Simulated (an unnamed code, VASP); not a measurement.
**SiSbTe3: VASP beside the unnamed code**

Contents of INCAR:

```
SYSTEM = SiSbTe3
ALGO = Normal ; EDIFF = 1E-6
EDIFFG = -0.04 ; ENCUT = 600
GGA = PE ; IBRION = 2
ISIF = 3 ; ISMEAR = 0
LASPH = .TRUE. ; LCHARG = .FALSE.
LREAL = .FALSE. ; LWAVE = .FALSE.
NELM = 60 ; NSW = 90
PREC = Accurate ; SIGMA = 0.1
```

The input KPOINTS:

```
k-points
0
G
  4 4 4
  0 0 0
```

POSCAR

```
SiSbTe3
1.0
    5.2010171100      0.0000000000      0.0000000000
    0.0000000000      5.2010171100      0.0000000000
    0.0000000000      0.0000000000      5.2010171100
Si Sb Te
1 1 3
Direct
    0.5000000000      0.5000000000      0.5000000000
    0.0000000000      0.0000000000      0.0000000000
    0.5000000000      0.0000000000      0.0000000000
    0.0000000000      0.5000000000      0.0000000000
    0.0000000000      0.0000000000      0.5000000000
```

Input for the unnamed code:

```yaml
crystal:
  lattice:
    - [5.20101711, 0.0, 0.0]
    - [0.0, 5.20101711, 0.0]
    - [0.0, 0.0, 5.20101711]
  atoms:
    - { symbol: Si, position: [0.5, 0.5, 0.5] }
    - { symbol: Sb, position: [0.0, 0.0, 0.0] }
    - { symbol: Te, position: [0.5, 0.0, 0.0] }
    - { symbol: Te, position: [0.0, 0.5, 0.0] }
    - { symbol: Te, position: [0.0, 0.0, 0.5] }
basis:
  ecutwfc: 420
kpoints:
  mp_grid: { grid: [4, 4, 4] }
hamiltonian:
  xc: pbe
scf:
  occupations: { method: gaussian, width: 0.1 }
  lower_state_search: "off"
output:
  forces: true
  stress: true
  eigenvalues: true
relax:
  adjacent_minimum: "off"
  f_tol: 0.04
  max_steps: 70
  cell: { stress_tol: 0.4 }
```

Change from the starting cell: species swapped into the Ce3SnN type (Pm-3m, No. 221).

Alike in both runs: task relaxation of cell and atoms; functional PBE; k mesh 4 × 4 × 4; occupations gaussian, width 0.1 eV; no spin polarisation.

```csv
,VASP,unnamed code
version,VASP 6.6.1,unnamed code
potentials or method,"VASP PAW PBE potentials, release 64 (Si, Sb, Te)","scalar-relativistic, plane waves, PAW"
plane-wave cutoff (eV),600,420
valence electrons in the cell,27,67
```

```csv
,VASP,unnamed code,unnamed code less VASP
"gap on the k mesh at the Fermi level, each at its own relaxed structure (eV)",none,none,-
relaxed volume (Å³/atom),37.48,37.54,+0.059
relaxed cell length with the largest relative difference (Å),5.723,5.726,+0.0030
energy change over the relaxation (meV/atom),-391,-386,+4.2
```

A gap of «none» marks a metal or a gap that the smearing closes. The two sets of potentials don't hold the same shells in valence.

Caveats: the volume moved by over 15 % (VASP). Spin-orbit coupling is left out, which matters for the levels of Sb, Te.

Time and hardware:

- unnamed code: 5.9 s of wall time on 1 thread of an AMD EPYC 9R45 (Zen 5), started by `dft run input.yaml --threads 1 --pin off --max-ram 2560MiB --backend cpu --events-out ev --progress --plain --runs-dir out`.

Each run was timed once on a host shared with other jobs, which can slow it. The unnamed code's time covers its whole relaxation, of 5 steps. The unnamed code was a development build. These times show the scale of the cost.
